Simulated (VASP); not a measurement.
Output of a VASP run:

### OSZICAR
```
       N       E                     dE             d eps       ncg     rms          rms(c)
DAV:   1     0.462955262034E+02    0.46296E+02   -0.50824E+03   384   0.753E+02
DAV:   2    -0.557972177862E+01   -0.51875E+02   -0.49051E+02   444   0.163E+02
DAV:   3    -0.823957441201E+01   -0.26599E+01   -0.26401E+01   528   0.337E+01
DAV:   4    -0.835367268758E+01   -0.11410E+00   -0.11407E+00   560   0.699E+00
DAV:   5    -0.835666954475E+01   -0.29969E-02   -0.29967E-02   544   0.915E-01    0.152E+01
DAV:   6    -0.825838654496E+01    0.98283E-01   -0.19069E-01   472   0.249E+00    0.916E+00
DAV:   7    -0.826360736236E+01   -0.52208E-02   -0.21696E-01   524   0.296E+00    0.917E-01
DAV:   8    -0.826283871555E+01    0.76865E-03   -0.26143E-02   472   0.789E-01    0.280E-01
DAV:   9    -0.826311350522E+01   -0.27479E-03   -0.89972E-04   488   0.237E-01    0.851E-02
DAV:  10    -0.826331276997E+01   -0.19926E-03   -0.15420E-04   464   0.854E-02    0.200E-02
DAV:  11    -0.826334358694E+01   -0.30817E-04   -0.33375E-05   492   0.391E-02    0.269E-02
DAV:  12    -0.826334303819E+01    0.54875E-06   -0.17027E-06   492   0.727E-03
   1 F= -.82633430E+01 E0= -.82633430E+01  d E =-.123159E-11
```

File OUTCAR:
```
------------------------ aborting loop because EDIFF is reached ----------------------------------------
  FORCE on cell =-STRESS in cart. coord.  units (eV):
  Direction    XX          YY          ZZ          XY          YZ          ZX
  --------------------------------------------------------------------------------------
  Total        0.3493325      0.3493325      0.3493325     -0.0000000     -0.0000000     -0.0000000
  in kB        7.5377867      7.5377867      7.5377867     -0.0000000     -0.0000000     -0.0000000
  external PRESSURE =       7.5377867 kB  Pullay stress =       0.0000000 kB
  volume of cell :       74.25
      direct lattice vectors                 reciprocal lattice vectors
     0.000000000  3.335994000  3.335994000    -0.149880365  0.149880365  0.149880365
     3.335994000  0.000000000  3.335994000     0.149880365 -0.149880365  0.149880365
     3.335994000  3.335994000  0.000000000     0.149880365  0.149880365 -0.149880365
 POSITION                                       TOTAL-FORCE (eV/Angst)
 -----------------------------------------------------------------------------------
      0.00000      0.00000      0.00000         0.000000     -0.000000      0.000000
      3.33599      3.33599      3.33599        -0.000000      0.000000     -0.000000
 -----------------------------------------------------------------------------------
    total drift:                                0.000000      0.000000      0.000000
  FREE ENERGIE OF THE ION-ELECTRON SYSTEM (eV)
  ---------------------------------------------------
  free  energy   TOTEN  =        -8.2633430382 eV

  energy  without entropy=       -8.2633430382  energy(sigma->0) =       -8.26334304
```
(Selected blocks of OUTCAR.)

File POSCAR:
```
SrTe
1
    0.0000000000     3.3359940000     3.3359940000
    3.3359940000     0.0000000000     3.3359940000
    3.3359940000     3.3359940000     0.0000000000
Sr Te
1 1
Direct
  0.0000000000   0.0000000000   0.0000000000
  0.5000000000   0.5000000000   0.5000000000
```

Reconstruct the remaining input files.

Several could match; the one computed here: the input of the run itself, PBE GGA, plane waves, VASP's PBE PAW potentials (set 64).

### KPOINTS
```
Automatic mesh
0
Gamma
6 6 6
0 0 0
```

### INCAR
```
! general
SYSTEM =SrTe
PREC   =Accurate
ENCUT  =300
LREAL  =.FALSE.
LASPH  =.TRUE.   ! aspherical one-centre terms

! electronic loop
EDIFF  =1E-6   ! SCF stop (eV)
NELM   =100   ! most electronic steps
ALGO   =Normal
LMAXMIX=4   ! l cut-off of mixed one-centre charges

! smearing
ISMEAR =-1
SIGMA  =0.01   ! width (eV)

! functional
GGA    =PE   ! PBE

! ions
ISIF   =2   ! forces and stress, cell fixed

! output
LWAVE  =.FALSE.
LCHARG =.FALSE.
```

POTCAR, in this order: Sr_sv Te (PBE.64 set). Program: vasp_std.

At this cut-off the stress carries a Pulay error, which pulls relaxed volumes low.

The structure is a typed SrTe crystal (Fm-3m). The cell was not relaxed at this level. The run is one of a series of settings (KPOINTS 6×6×6 Γ-centred mesh against the base run), some of them coarse on purpose.
